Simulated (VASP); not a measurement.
All values below come from LDA (Ceperley-Alder, Perdew-Zunger), VASP's LDA PAW potentials (set 64) (plane waves; VASP).

A VASP calculation is set up with these files.

**POSCAR**
```
Cs2SnI6
1.0
  0.0000000000   5.9780960000   5.9780960000
  5.9780960000   0.0000000000   5.9780960000
  5.9780960000   5.9780960000   0.0000000000
Cs Sn I
2 1 6
Direct
  0.2500000000   0.2500000000   0.2500000000
  0.7500000000   0.7500000000   0.7500000000
  0.0000000000   0.0000000000   0.0000000000
  0.2449500000   0.7550500000   0.7550500000
  0.7550500000   0.2449500000   0.2449500000
  0.7550500000   0.2449500000   0.7550500000
  0.2449500000   0.7550500000   0.2449500000
  0.7550500000   0.7550500000   0.2449500000
  0.2449500000   0.2449500000   0.7550500000
```

**KPOINTS**
```
Automatic mesh
0
Gamma
3 3 3
0 0 0
```

### INCAR
```
LMAXMIX  =  4
ISMEAR  =  -5   # tetrahedra, Bloechl
EDIFF  =  1E-6
PREC  =  Accurate
LASPH  =  .TRUE.
ALGO  =  Normal   # blocked Davidson
SYSTEM  =  Cs2SnI6
LCHARG  =  .FALSE.
NELM  =  100
ISIF  =  2   # forces and stress, cell fixed
LWAVE  =  .FALSE.
ENCUT  =  300   # plane-wave cut-off (eV)
LREAL  =  .FALSE.   # projection in real space or not
```

POTCAR, in this order: Cs_sv Sn_d I (LDA.64 set). Program: vasp_std.

The run wrote:

**OUTCAR**
```
 ion  position               nearest neighbor table
   1  0.250  0.250  0.250-
   2  0.750  0.750  0.750-
   3  0.000  0.000  0.000-   4 2.93   5 2.93   6 2.93   7 2.93   8 2.93   9 2.93
   4  0.245  0.755  0.755-   3 2.93
   5  0.755  0.245  0.245-   3 2.93
   6  0.755  0.245  0.755-   3 2.93
   7  0.245  0.755  0.245-   3 2.93
   8  0.755  0.755  0.245-   3 2.93
   9  0.245  0.245  0.755-   3 2.93
  LATTYP: Found a face centered cubic cell.
 ALAT       =    11.9561920000
 Subroutine PRICEL returns:
 Original cell was already a primitive cell.
 Subroutine GETGRP returns: Found 48 space group operations
The static configuration has the point symmetry O_h .
The dynamic configuration has the point symmetry O_h .
 Subroutine INISYM returns: Found 48 space group operations
 Subroutine IBZKPT returns following result:
 Found      4 irreducible k-points:

 Following reciprocal coordinates:
            Coordinates               Weight
  0.000000  0.000000  0.000000      1.000000
  0.333333  0.000000  0.000000      8.000000
  0.333333  0.333333  0.000000      6.000000
 -0.333333  0.333333  0.000000     12.000000
   k-points           NKPTS =      4   k-points in BZ     NKDIM =      4   number of bands    NBANDS=     44
   number of dos      NEDOS =    301   number of ions     NIONS =      9
   total plane-waves  NPLWV = 110592
   dimension x,y,z NGX =    48 NGY =   48 NGZ =   48
   dimension x,y,z NGXF=    96 NGYF=   96 NGZF=   96
   ions per type =               2   1   6
   PREC   = accura    normal or accurate (medium, high low for compatibility)
   ISTART =      0    job   : 0-new  1-cont  2-samecut
   ICHARG =      2    charge: 1-file 2-atom 10-const
   ISPIN  =      1    spin polarized calculation?
   LNONCOLLINEAR =      F non collinear calculations
   LSORBIT =      F    spin-orbit coupling
   INIWAV =      1    electr: 0-lowe 1-rand  2-diag
   ENCUT  =  300.0 eV  22.05 Ry    4.70 a.u.  11.94 11.94 11.94*2*pi/ulx,y,z
   NELM   =    100;   NELMIN=  2; NELMDL= -5     # of ELM steps
   EDIFF  = 0.1E-05   stopping-criterion for ELM
   LREAL  =      F    real-space projection
   NLSPLINE    = F    spline interpolate recip. space projectors
   LMAXMIX     =    4 max onsite mixed and CHGCAR
   VOSKOWN=      0    Vosko Wilk Nusair interpolation
   EDIFFG = 0.1E-04   stopping-criterion for IOM
   NSW    =      0    number of steps for IOM
   NBLOCK =      1;   KBLOCK =      1    inner block; outer block
   IBRION =     -1    ionic relax: 0-MD 1-quasi-New 2-CG
   NFREE  =      0    steps in history (QN), initial steepest desc. (CG)
   ISIF   =      2    stress and relaxation
   ISYM   =      2    0-nonsym 1-usesym 2-fastsym
   TEIN   =    0.0    initial temperature
   TEBEG  =    0.0;   TEEND  =   0.0 temperature during run
   SMASS  =  -3.00    Nose mass-parameter (am)
   PSTRESS=    0.0 pullay stress
   NELECT =      74.0000    total number of electrons
   EFERMI =   0.00;   METHOD = LEGACY
   ISMEAR =    -5;   SIGMA  =   0.20  broadening in eV -4-tet -1-fermi 0-gaus
   IALGO  =     38    algorithm
   LDIAG  =      T    sub-space diagonalisation (order eigenvalues)
   IMIX   =      4    mixing-type and parameters
     AMIX     =   0.40;   BMIX     =  1.00
     AMIX_MAG =   1.60;   BMIX_MAG =  1.00
     AMIN     =   0.10
   GGA     = CA    functional components
   VOSKOWN =     0    Vosko Wilk Nusair interpolation
   LHFCALC =     F    Hartree Fock is set to
   LHFONE  =     F    Hartree Fock one center treatment
   AEXX    =    0.0000 exact exchange contribution
   IVDW    =     0    specifies the selected vdW correction
   LEPSILON=     F    determine dielectric tensor
   LRPA    =     F    only Hartree local field effects (RPA)
...
```

**OSZICAR**
```
       N       E                     dE             d eps       ncg     rms          rms(c)
DAV:   1     0.454619863131E+03    0.45462E+03   -0.22092E+04   376   0.939E+02
DAV:   2     0.203738973104E+02   -0.43425E+03   -0.42637E+03   452   0.224E+02
DAV:   3    -0.254752186511E+02   -0.45849E+02   -0.45747E+02   408   0.898E+01
DAV:   4    -0.269812217304E+02   -0.15060E+01   -0.15041E+01   504   0.205E+01
DAV:   5    -0.270076078987E+02   -0.26386E-01   -0.26375E-01   436   0.240E+00    0.650E+00
DAV:   6    -0.265006999582E+02    0.50691E+00   -0.67114E-01   464   0.531E+00    0.449E+00
DAV:   7    -0.264185168121E+02    0.82183E-01   -0.45528E-01   480   0.242E+00    0.120E+00
DAV:   8    -0.264133418616E+02    0.51750E-02   -0.37808E-02   472   0.124E+00    0.524E-01
DAV:   9    -0.264134138077E+02   -0.71946E-04   -0.36417E-03   436   0.276E-01    0.107E-01
DAV:  10    -0.264133625198E+02    0.51288E-04   -0.28909E-04   448   0.772E-02    0.574E-02
DAV:  11    -0.264133860867E+02   -0.23567E-04   -0.10315E-04   448   0.440E-02    0.128E-02
DAV:  12    -0.264133826199E+02    0.34668E-05   -0.19263E-05   416   0.150E-02    0.664E-03
DAV:  13    -0.264133831352E+02   -0.51529E-06   -0.18695E-06   320   0.574E-03
   1 F= -.26413383E+02 E0= -.26413383E+02  d E =0.000000E+00
```

File OUTCAR:
```
------------------------ aborting loop because EDIFF is reached ----------------------------------------
  FORCE on cell =-STRESS in cart. coord.  units (eV):
  Direction    XX          YY          ZZ          XY          YZ          ZX
  --------------------------------------------------------------------------------------
  Total       -5.8205359     -5.8205359     -5.8205359     -0.0000000      0.0000000     -0.0000000
  in kB      -21.8250327    -21.8250327    -21.8250327     -0.0000000      0.0000000     -0.0000000
  external PRESSURE =     -21.8250327 kB  Pullay stress =       0.0000000 kB
  volume of cell :      427.29
      direct lattice vectors                 reciprocal lattice vectors
     0.000000000  5.978096000  5.978096000    -0.083638670  0.083638670  0.083638670
     5.978096000  0.000000000  5.978096000     0.083638670 -0.083638670  0.083638670
     5.978096000  5.978096000  0.000000000     0.083638670  0.083638670 -0.083638670
  FREE ENERGIE OF THE ION-ELECTRON SYSTEM (eV)
  ---------------------------------------------------
  free  energy   TOTEN  =       -26.4133831352 eV

  energy  without entropy=      -26.4133831352  energy(sigma->0) =      -26.41338314
```
(Selected blocks of OUTCAR.)

At this cut-off the stress carries a Pulay error, which pulls relaxed volumes low. For a metal the tetrahedron method with Blöchl corrections gives inexact stress and forces.

The structure comes from a computed database's Cs2SnI6 entry; how it stands against other phases isn't given here. The cell was not relaxed at this level. The k-mesh is coarse (spacing up to 0.30 per Å, 2π included), so the numbers may not be converged in it. The run is one of a series of settings (ISMEAR = -5, SIGMA removed against the base run), some of them coarse on purpose.
